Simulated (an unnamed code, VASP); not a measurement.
## Two plane-wave programs on CuF2

File INCAR:

```
SYSTEM = CuF2
PREC     = Accurate       ! precision mode
ENCUT    = 520            ! plane-wave cutoff, eV
EDIFF    = 1E-7           ! SCF threshold, eV
ISMEAR   = 0              ! smearing method
SIGMA    = 0.05           ! smearing width, eV
LREAL    = .FALSE.        ! projectors in reciprocal space
LASPH    = .TRUE.         ! aspherical terms in the spheres
NELM     = 80             ! most SCF steps
ALGO     = Fast           ! electronic algorithm
ISIF     = 2              ! what is computed and relaxed
LWAVE    = .FALSE.        ! write WAVECAR
LCHARG   = .FALSE.        ! write CHGCAR
ISPIN    = 2              ! spin polarisation
MAGMOM   = 0.6 -0.3 0 0 0 0 ! initial moments
LORBIT   = 11             ! projections on sites
LMAXMIX  = 4              ! l up to which the mixer works
LDAU     = .TRUE.         ! DFT+U
LDAUTYPE = 2            
LDAUL    = 2 -1           ! shell
LDAUU    = 7 0            ! U, eV
LDAUJ    = 0 0          
LDAUPRINT= 1            
NBANDS   = 38             ! bands
```

KPOINTS

```
Automatic mesh
0
G
  7 7 3
  0 0 0
```

File POSCAR:

```
CuF2
1.0
    2.5939458400     -1.5901404000      0.0000000000
    2.5939458400      1.5901404000      0.0000000000
   -0.0051075400      0.0000000000      7.3160151600
Cu F
2 4
Direct
    0.0000000000      0.0000000000      0.0000000000
    0.0000000000      0.0000000000      0.5000000000
    0.6879000000      0.6879000000      0.1444500000
    0.6879000000      0.6879000000      0.6444500000
    0.3121000000      0.3121000000      0.3555500000
    0.3121000000      0.3121000000      0.8555500000
```

File input.yaml:

```yaml
crystal:
  lattice:
    - [2.59394584, -1.5901404, 0.0]
    - [2.59394584, 1.5901404, 0.0]
    - [-0.00510754, 0.0, 7.31601516]
  atoms:
    - { symbol: Cu, position: [0.0, 0.0, 0.0], spin: 0.6 }
    - { symbol: Cu, position: [0.0, 0.0, 0.5], spin: -0.3 }
    - { symbol: F, position: [0.6879, 0.6879, 0.14445] }
    - { symbol: F, position: [0.6879, 0.6879, 0.64445] }
    - { symbol: F, position: [0.3121, 0.3121, 0.35555] }
    - { symbol: F, position: [0.3121, 0.3121, 0.85555] }
hamiltonian:
  xc: lda
  pseudopotentials: { kind: paw }
  hubbard: { sites: [{ species: Cu, l: d, u_eff: 7.0 }] }
magnetization:
  spin_polarized: true
kpoints:
  mp_grid: { grid: [7, 7, 3] }
scf:
  occupations: { method: gaussian, width: 0.05 }
output:
  forces: true
  stress: true
  eigenvalues: true
```

The cell comes from a database or a generator and needn't be the stable form of this composition.

Alike in both runs: task single point; functional LDA; k mesh 7 × 7 × 3; occupations gaussian, width 0.05 eV; collinear spin, ferrimagnetic start; Hubbard terms Cu d U = 7 eV.

|  | VASP | unnamed code |
| --- | --- | --- |
| version | VASP 6.6.1 | unnamed code |
| potentials or method | VASP PAW LDA potentials, release 64 (Cu, F) | unnamed-code PAW |
| plane-wave cutoff (eV) | 520 | 420 |
| valence electrons in the cell | 50 | 66 |

The unnamed code gave:

```
gap on the k mesh at the Fermi level (eV)                     : 2.05
least direct gap on the mesh (eV)                             : 2.11
pressure (GPa)                                                : -4.7
largest component of the traceless stress (GPa)               : 7.05
rms of the force components (eV/Å)                            : 0.888
net moment per atom (μB)                                      : 0.00
size of the moment on the site where the two differ most (μB) : 0.75
```

What did VASP give for the same quantities?

gap on the k mesh at the Fermi level (eV): 2.49; least direct gap on the mesh (eV): 2.57; pressure (GPa): -8.5; largest component of the traceless stress (GPa): 6.98; rms of the force components (eV/Å): 1.031; net moment per atom (μB): 0.00; size of the moment on the site where the two differ most (μB): 0.81.

Site moments also hang on the region over which each program counts them. The programs project onto different local orbitals, so the same U acts differently. Atom by atom the forces differ by 0.146 eV/Å (rms over components). The two sets of potentials don't hold the same shells in valence.

Caveats: forces of over 1 eV/Å show positions far from the minimum, so gaps and moduli don't describe the material at rest; an odd mesh through Γ misses points on the zone boundary, where band edges often lie (VASP); the magnetic or orbital state may not be the lowest (unnamed code); odd divisions of the mesh miss points on the zone boundary, where band edges often lie, so the gap on the mesh can be too wide (unnamed code); the pressure holds a Pulay correction of +1.2 GPa for the finite cutoff (unnamed code); the PAW data sets come from PBE, with cores solved anew for the run's functional, which leaves a small shift of forces and pressure (unnamed code). The state reached can hang on the start; a lower one may exist.

Cost of the runs:

|  | VASP | unnamed code |
| --- | --- | --- |
| wall time | not given | 53 s |
| run on | 1 core | 2 threads |
| processor | Intel Xeon Platinum 8175M (Skylake/Cascade Lake) | Arm Neoverse V1 |
| launch command | `mpirun -np 1 vasp_std > vasp.out` | `dft run input.yaml --threads 2 --pin off --max-ram 5632MiB --backend cpu --events-out ev --progress --plain --runs-dir out` |

Each time is that of a single run on a shared host, so it is rough. A run may also have computed things that aren't shown. The unnamed code was a development build. These times show the scale of the cost.
